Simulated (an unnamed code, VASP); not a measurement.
# Cross-check of RePt (Pt-Re stack, (100) layers) between VASP and the unnamed code, part 2 of 2

One calculation is typed for both programs; each brings its own data sets. How far apart do they land? The cell is taken from a series of runs on this material, whose earlier steps may have relaxed, scaled, displaced or heated it; both programs get it as it stands.

VASP 6.6.1 and the unnamed code.

So far: The structure; the unnamed code: zone-centre phonons, LDA.

### Step 3. VASP: zone-centre phonons, LDA

Level of this step: LDA; plane waves and PAW (Pt, Re) (VASP).

The same cell, functional (in two slightly different forms), mesh and smearing now go to VASP, with its own data sets.

Lines of VASP's logs that name or quote its potential files are left out.

Input file INCAR:

```
SYSTEM = RePt
PREC = Accurate
ENCUT = 600
EDIFF = 1E-08
NELM = 120
ISMEAR = 1
SIGMA = 0.2
LREAL = .FALSE.
ALGO = Normal
GGA = PW92
NBANDS = 14
LASPH = .TRUE.
LORBIT = 11
LWAVE = .FALSE.
LCHARG = .FALSE.
ISIF = 2
IBRION = 8
GGA_COMPAT = .FALSE.
NELMDL = -8
KPAR = 2
```

Input file POSCAR:

```
RePt
1.0
    2.6168710602      0.0000000000      0.0000000000
    0.0000000000      2.6168710602      0.0000000000
    0.0000000000      0.0000000000     27.6888403229
Pt Re
1 1
Direct
    0.0000000000      0.0000000000      0.1998201224
    0.5000000000      0.5000000000      0.2676758019
```

Input file KPOINTS:

```
Automatic mesh
0
Gamma
6 6 1
0 0 0
```

Potentials, in the order of the species: Pt and Re (LDA family, release 64).

On the command line:

```bash
$ mpirun -np 2 vasp_std
```

Numbers of over 12 decimals in the logs are rounded to 6 here.

The program printed:

```text
[banner, memory and clock lines left out]
running    2 mpi-ranks, on    1 nodes
 distrk:  each k-point on    1 cores,    2 groups
 distr:  one band on    1 cores,    1 groups

 POSCAR found type information on POSCAR PtRe
 POSCAR found :  2 types and       2 ions
|                                                                             |
|               ----> ADVICE to this user running VASP <----                  |
|                                                                             |
|     You enforced a specific xc type in the INCAR file but a different       |
|     [... a line on the potential file left out ...]
|     I HOPE YOU KNOW WHAT YOU ARE DOING!                                     |
|                                                                             |

 LDA part: xc-table for (Slater(with rela. corr.)+PW92), standard interpolation
 POSCAR, INCAR and KPOINTS ok, starting setup
 FFT: planning ... GRIDC
 FFT: planning ... GRID_SOFT
 FFT: planning ... GRID
 WAVECAR not read
 entering main loop
       N       E                     dE             d eps       ncg     rms          rms(c)
DAV:   1     0.139875076225E+03    0.13988E+03   -0.55243E+03   280   0.953E+02
DAV:   2    -0.653937703003E+01   -0.14641E+03   -0.13381E+03   540   0.321E+02
DAV:   3    -0.188776636485E+02   -0.12338E+02   -0.11687E+02   418   0.768E+01
DAV:   4    -0.196351711580E+02   -0.75751E+00   -0.69619E+00   400   0.181E+01
DAV:   5    -0.196565761161E+02   -0.21405E-01   -0.21009E-01   414   0.321E+00
DAV:   6    -0.196577654655E+02   -0.11893E-02   -0.11532E-02   416   0.860E-01
DAV:   7    -0.196577874077E+02   -0.21942E-04   -0.21941E-04   416   0.823E-02
DAV:   8    -0.196577889427E+02   -0.15351E-05   -0.15346E-05   420   0.187E-02    0.290E+01
DAV:   9    -0.187366034777E+02    0.92119E+00   -0.18496E+00   370   0.127E+01    0.132E+01
DAV:  10    -0.196563417763E+02   -0.91974E+00   -0.45257E+00   456   0.355E+01    0.732E+00
DAV:  11    -0.185961661988E+02    0.10602E+01   -0.48122E+00   406   0.359E+01    0.322E+00
DAV:  12    -0.184974429750E+02    0.98723E-01   -0.23774E-01   420   0.610E+00    0.657E-01
DAV:  13    -0.184854377229E+02    0.12005E-01   -0.27448E-02   446   0.241E+00    0.289E-01
DAV:  14    -0.184839271999E+02    0.15105E-02   -0.34661E-03   454   0.883E-01    0.134E-01
[...]
DAV:  24    -0.184837580988E+02   -0.16989E-05   -0.81463E-08   260   0.113E-03    0.196E-04
DAV:  25    -0.184837583941E+02   -0.29529E-06   -0.68554E-09   322   0.807E-04    0.339E-04
DAV:  26    -0.184837585253E+02   -0.13120E-06   -0.10611E-09   236   0.838E-04    0.122E-04
DAV:  27    -0.184837588301E+02   -0.30487E-06   -0.61569E-09   268   0.669E-04    0.221E-04
DAV:  28    -0.184837588940E+02   -0.63823E-07   -0.54918E-10   278   0.563E-04    0.401E-05
DAV:  29    -0.184837589752E+02   -0.81264E-07   -0.75171E-10   242   0.222E-04    0.200E-04
DAV:  30    -0.184837590009E+02   -0.25708E-07   -0.22256E-10   272   0.473E-04    0.299E-05
DAV:  31    -0.184837590107E+02   -0.97898E-08    0.41011E-11   218   0.134E-04
   1 F= -.18483759E+02 E0= -.18486822E+02  d E =0.918781E-02
 Linear response reoptimize wavefunctions to high precision
DAV:   1    -0.184837590178E+02   -0.70706E-08    0.41505E-11   254   0.145E-04
DAV:   2    -0.184837590178E+02   -0.21828E-10    0.10400E-10   248   0.741E-05
 Linear response DOF=           4
 Linear response progress:
  Degree of freedom:   1/  4
       N       E                     dE             d eps       ncg     rms          rms(c)
RMM:   1    -0.233850250329E+00   -0.23385E+00   -0.24720E-01   981   0.384E+00
RMM:   2    -0.229866685387E+00    0.39836E-02   -0.34811E-03   739   0.866E-01    0.141E-01
RMM:   3    -0.229429046356E+00    0.43764E-03   -0.53002E-04   839   0.167E-01    0.832E-02
RMM:   4    -0.229202497478E+00    0.22655E-03   -0.71335E-04   846   0.157E-01    0.188E-02
RMM:   5    -0.229202660322E+00   -0.16284E-06   -0.14449E-05   869   0.331E-02    0.122E-02
RMM:   6    -0.229187670430E+00    0.14990E-04   -0.15341E-05   851   0.233E-02    0.881E-03
RMM:   7    -0.229178957272E+00    0.87132E-05    0.57909E-07   793   0.113E-02    0.122E-03
RMM:   8    -0.229174847568E+00    0.41097E-05   -0.12819E-07   905   0.275E-03    0.362E-04
RMM:   9    -0.229172942622E+00    0.19049E-05   -0.79400E-08   896   0.595E-04    0.134E-04
RMM:  10    -0.229172517302E+00    0.42532E-06    0.29255E-08   887   0.155E-04    0.506E-05
RMM:  11    -0.229172413253E+00    0.10405E-06   -0.19066E-08   858   0.750E-05    0.170E-05
RMM:  12    -0.229172432449E+00   -0.19195E-07    0.62330E-09   925   0.229E-05    0.638E-06
RMM:  13    -0.229172440391E+00   -0.79420E-08    0.12934E-08   881   0.104E-05    0.140E-06
 first order change of Fermi-energy  -0.11085E-02
 force on displaced ion       1 direction 1 :  -6.143   0.000  -0.001
 Linear response progress:
  Degree of freedom:   2/  4
       N       E                     dE             d eps       ncg     rms          rms(c)
RMM:   1    -0.319003176750E+00   -0.31900E+00   -0.16668E-01   458   0.661E+00
RMM:   2    -0.327270041750E+00   -0.82669E-02   -0.20679E-02   505   0.119E+00    0.417E-01
RMM:   3    -0.328991148323E+00   -0.17211E-02   -0.40230E-03   475   0.613E-01    0.537E-01
RMM:   4    -0.326932349691E+00    0.20588E-02   -0.62840E-04   464   0.246E-01    0.339E-01
RMM:   5    -0.327344386598E+00   -0.41204E-03   -0.11744E-03   544   0.211E-01    0.405E-02
RMM:   6    -0.327230320822E+00    0.11407E-03   -0.40985E-05   478   0.606E-02    0.184E-02
RMM:   7    -0.327096656191E+00    0.13366E-03   -0.20814E-05   506   0.357E-02    0.498E-03
RMM:   8    -0.327073088222E+00    0.23568E-04   -0.21093E-06   556   0.102E-02    0.190E-03
RMM:   9    -0.327067345784E+00    0.57424E-05   -0.10375E-07   503   0.322E-03    0.821E-04
RMM:  10    -0.327065583728E+00    0.17621E-05   -0.19665E-08   528   0.973E-04    0.356E-04
RMM:  11    -0.327066522628E+00   -0.93890E-06   -0.33419E-08   568   0.851E-04    0.181E-04
RMM:  12    -0.327069954063E+00   -0.34314E-05   -0.25700E-08   527   0.629E-04    0.151E-04
RMM:  13    -0.327072511921E+00   -0.25579E-05   -0.22343E-08   589   0.346E-04    0.149E-04
RMM:  14    -0.327073507646E+00   -0.99572E-06   -0.10263E-08   562   0.249E-04    0.318E-05
RMM:  15    -0.327073484343E+00    0.23303E-07    0.68599E-09   577   0.938E-05    0.171E-05
RMM:  16    -0.327073517932E+00   -0.33589E-07    0.11242E-08   537   0.913E-05    0.179E-05
RMM:  17    -0.327073460731E+00    0.57201E-07   -0.30017E-08   577   0.368E-05    0.795E-06
RMM:  18    -0.327073543656E+00   -0.82926E-07   -0.19853E-08   533   0.327E-05    0.271E-06
RMM:  19    -0.327073562262E+00   -0.18605E-07   -0.18561E-08   587   0.168E-05    0.301E-06
RMM:  20    -0.327073555814E+00    0.64474E-08   -0.82700E-09   547   0.904E-06    0.830E-07
 first order change of Fermi-energy   0.33070E+00
 force on displaced ion       1 direction 3 :  -0.000  -0.000 -12.649
 Linear response progress:
  Degree of freedom:   3/  4
       N       E                     dE             d eps       ncg     rms          rms(c)
RMM:   1    -0.102150673278E+00   -0.10215E+00    0.99236E-02   496   0.191E+01
RMM:   2    -0.147660588068E+00   -0.45510E-01   -0.54395E-02   773   0.183E+00    0.133E-01
RMM:   3    -0.147256504607E+00    0.40408E-03   -0.23644E-03   798   0.354E-01    0.902E-02
RMM:   4    -0.146678077803E+00    0.57843E-03   -0.71813E-04   774   0.198E-01    0.139E-02
RMM:   5    -0.146716129178E+00   -0.38051E-04   -0.27608E-05   820   0.456E-02    0.945E-03
RMM:   6    -0.146734876703E+00   -0.18748E-04   -0.10613E-06   787   0.179E-02    0.809E-03
RMM:   7    -0.146747459256E+00   -0.12583E-04   -0.25128E-06   780   0.120E-02    0.120E-03
RMM:   8    -0.146746412649E+00    0.10466E-05   -0.20964E-06   899   0.317E-03    0.629E-04
RMM:   9    -0.146746134613E+00    0.27804E-06    0.56778E-08   862   0.114E-03    0.181E-04
RMM:  10    -0.146746110673E+00    0.23940E-07   -0.18188E-07   860   0.392E-04    0.816E-05
RMM:  11    -0.146746120345E+00   -0.96722E-08    0.15921E-08   890   0.133E-04    0.203E-05
 first order change of Fermi-energy  -0.89765E-03
 force on displaced ion       2 direction 1 :  -6.134   0.000   0.000
 Linear response progress:
  Degree of freedom:   4/  4
       N       E                     dE             d eps       ncg     rms          rms(c)
RMM:   1    -0.169874284735E+00   -0.16987E+00    0.10687E-01   321   0.189E+01
RMM:   2    -0.217751130573E+00   -0.47877E-01   -0.52623E-02   493   0.169E+00    0.402E-01
RMM:   3    -0.218180877327E+00   -0.42975E-03   -0.25019E-03   472   0.396E-01    0.389E-01
RMM:   4    -0.217628575540E+00    0.55230E-03   -0.62986E-04   457   0.249E-01    0.209E-01
RMM:   5    -0.217623984094E+00    0.45914E-05   -0.18674E-04   452   0.163E-01    0.201E-02
RMM:   6    -0.217636445645E+00   -0.12462E-04   -0.26576E-05   513   0.440E-02    0.119E-02
RMM:   7    -0.217629945414E+00    0.65002E-05   -0.47405E-06   490   0.188E-02    0.368E-03
RMM:   8    -0.217616736956E+00    0.13208E-04   -0.44786E-07   521   0.602E-03    0.935E-04
RMM:   9    -0.217614705235E+00    0.20317E-05   -0.67909E-08   506   0.231E-03    0.477E-04
RMM:  10    -0.217615778369E+00   -0.10731E-05   -0.41225E-08   559   0.788E-04    0.242E-04
RMM:  11    -0.217616397917E+00   -0.61955E-06   -0.12094E-08   577   0.304E-04    0.100E-04
RMM:  12    -0.217616705854E+00   -0.30794E-06   -0.37328E-08   576   0.387E-04    0.988E-05
RMM:  13    -0.217617216134E+00   -0.51028E-06   -0.27110E-08   564   0.296E-04    0.671E-05
RMM:  14    -0.217617286563E+00   -0.70429E-07   -0.17286E-09   542   0.801E-05    0.206E-05
RMM:  15    -0.217617350830E+00   -0.64267E-07   -0.44918E-09   564   0.964E-05    0.263E-05
RMM:  16    -0.217617378223E+00   -0.27393E-07   -0.85759E-10   587   0.333E-05    0.159E-05
RMM:  17    -0.217617380702E+00   -0.24787E-08   -0.54058E-10   589   0.308E-05    0.425E-06
 first order change of Fermi-energy  -0.33086E+00
 force on displaced ion       2 direction 3 :   0.000  -0.000 -12.654
 Linear response finished
```

From OUTCAR (step 3):

```text
ion  position               nearest neighbor table
   1  0.000  0.000  0.200-   2 2.64   2 2.64   2 2.64   2 2.64
   2  0.500  0.500  0.268-   1 2.64   1 2.64   1 2.64   1 2.64

  LATTYP: Found a simple tetragonal cell.
 ALAT       =     2.6168710602
 C/A-ratio  =    10.5808959196

 Subroutine GETGRP returns: Found  8 space group operations
 (whereof  8 operations were pure point group operations)

The static configuration has the point symmetry C_4v.

 Found     10 irreducible k-points:

   k-points           NKPTS =     10   k-points in BZ     NKDIM =     10   number of bands    NBANDS=     14

   dimension x,y,z NGX =    24 NGY =   24 NGZ =  224
   dimension x,y,z NGXF=    48 NGYF=   48 NGZF=  448

   ENCUT  =  600.0 eV  44.10 Ry    6.64 a.u.   5.23  5.23 55.30*2*pi/ulx,y,z

   NELECT =      17.0000    total number of electrons

 k-points in reciprocal lattice and weights: Automatic mesh
   0.00000000  0.00000000  0.00000000       0.028
   0.16666667  0.00000000  0.00000000       0.111
   0.33333333  0.00000000  0.00000000       0.111
   0.50000000  0.00000000  0.00000000       0.056
   0.16666667  0.16666667  0.00000000       0.111
   0.33333333  0.16666667  0.00000000       0.222
   0.50000000  0.16666667  0.00000000       0.111
   0.33333333  0.33333333  0.00000000       0.111
   0.50000000  0.33333333  0.00000000       0.111
   0.50000000  0.50000000  0.00000000       0.028

 average (electrostatic) potential at core
       1 -77.5860       2 -51.1929

  Total       -0.3068707     -0.3068707     -0.0633393      0.0000000      0.0000000      0.0000000
  in kB       -2.5929647     -2.5929647     -0.5351983      0.0000000      0.0000000      0.0000000
  external PRESSURE =      -1.9070426 kB  Pullay stress =       0.0000000 kB

  energy-cutoff  :      600.00
  volume of cell :      189.61
      direct lattice vectors                 reciprocal lattice vectors
     2.616871060  0.000000000  0.000000000     0.382135756  0.000000000  0.000000000
     0.000000000  2.616871060  0.000000000     0.000000000  0.382135756  0.000000000
     0.000000000  0.000000000 27.688840323     0.000000000  0.000000000  0.036115633

 POSITION                                       TOTAL-FORCE (eV/Angst)
 -----------------------------------------------------------------------------------
      0.00000      0.00000      5.53279         0.000000      0.000000      0.029289
      1.30844      1.30844      7.41163        -0.000000     -0.000000     -0.029289
 -----------------------------------------------------------------------------------
    total drift:                               -0.000000      0.000000      0.000340

 Eigenvectors and eigenvalues of the dynamical matrix
 ----------------------------------------------------

   1 f  =    5.697083 THz    35.795827 2PiTHz  190.034226 cm-1    23.561231 meV
             X         Y         Z           dx          dy          dz
      0.000000  0.000000  5.532787     0.000000    0.000000   -0.698760
      1.308436  1.308436  7.411633    -0.000000    0.000000    0.715357

   2 f  =    3.968377 THz    24.934048 2PiTHz  132.370809 cm-1    16.411881 meV
             X         Y         Z           dx          dy          dz
      0.000000  0.000000  5.532787     0.699094   -0.000000    0.000000
      1.308436  1.308436  7.411633    -0.715030    0.000000    0.000000

   3 f  =    3.968377 THz    24.934048 2PiTHz  132.370809 cm-1    16.411881 meV
             X         Y         Z           dx          dy          dz
      0.000000  0.000000  5.532787     0.000000    0.699094    0.000000
      1.308436  1.308436  7.411633     0.000000   -0.715030    0.000000

   4 f/i=    0.000567 THz     0.003565 2PiTHz    0.018925 cm-1     0.002346 meV
             X         Y         Z           dx          dy          dz
      0.000000  0.000000  5.532787    -0.000000    0.000000    0.715357
      1.308436  1.308436  7.411633     0.000000    0.000000    0.698760

   5 f/i=    0.001460 THz     0.009173 2PiTHz    0.048696 cm-1     0.006038 meV
             X         Y         Z           dx          dy          dz
      0.000000  0.000000  5.532787    -0.000000   -0.715030    0.000000
      1.308436  1.308436  7.411633    -0.000000   -0.699094    0.000000

   6 f/i=    0.001460 THz     0.009173 2PiTHz    0.048696 cm-1     0.006038 meV
             X         Y         Z           dx          dy          dz
      0.000000  0.000000  5.532787     0.715030   -0.000000   -0.000000
      1.308436  1.308436  7.411633     0.699094   -0.000000    0.000000

 ELASTIC MODULI CONTR FROM IONIC RELAXATION (kBar)
 Direction    XX          YY          ZZ          XY          YZ          ZX
 --------------------------------------------------------------------------------
 XX        -196.1468   -196.1468   -272.5009      0.0000      0.0000     -0.0000
 YY        -196.1468   -196.1468   -272.5009      0.0000      0.0000     -0.0000
 ZZ        -272.5009   -272.5009   -378.5774      0.0000      0.0000     -0.0000
 XY           0.0000      0.0000      0.0000      0.0000      0.0000      0.0000
 YZ           0.0000      0.0000      0.0000      0.0000   -128.8162      0.0000
 ZX          -0.0000     -0.0000     -0.0000      0.0000      0.0000   -166.6560
 --------------------------------------------------------------------------------
```

The data set Re keeps the semicore shell frozen, which is cheaper and a little less accurate.

### Step 4. Differences

Known differences besides the potentials themselves: the unnamed code cuts the interaction across the vacuum, VASP repeats the sheet without a dipole correction; VASP's run holds the zone centre alone; the data sets hold 33 valence electrons in the unnamed code (on its PAW soft_1 files) and 17 in VASP; the cutoff is 420 eV in the unnamed code and 600 eV in VASP; VASP's log shows a relativistic correction to its local exchange, the unnamed code's none. Total energies have different zeros and are not compared.

Both answers:

| quantity | unnamed code | VASP | difference |
| --- | --- | --- | --- |
| optical mode 1 to 2 (cm⁻¹) | 132.3 | 132.4 | -0.05 % |
| optical mode 3 (cm⁻¹) | 189.4 | 190.0 | -0.33 % |

Modes are paired by rising frequency, not by their patterns, so a pair may set unlike modes beside each other; they are those without the splitting of longitudinal modes. Where the cell holds vacuum, a pressure given here is an average over it and none of the material.

### Step 5. Summary of results

| Quantity | Value |
| --- | --- |
| r.m.s. difference of the optical zone-centre modes, each program's sorted by frequency (zone-centre phonons, LDA) | 0.36 cm⁻¹ |

In words: The r.m.s. difference of the optical zone-centre modes, each program's sorted by frequency is 0.36 cm⁻¹ (zone-centre phonons, LDA). The data sets hold unlike numbers of valence electrons (33 in the unnamed code and 17 in VASP), so part of the differences may come from the potentials. Such differences can come from data sets, numerical settings and the points named under the comparisons, not from the functional's error against experiment.

[Lines on the potential files, build, host, timing and source positions are cut from VASP's logs without a mark.]

[Logs are printed without paths, hosts, clocks, repeated set-up lines and the standing remarks that a program may print on its own settings, such as how far it seeks lower states.]

[Hosts, paths, dates, database ids (printed as entryN), source tags and the programs' standing remarks are cut or masked in the printed files.]

[VASP runs that did not converge can be left out without a line of their own.]
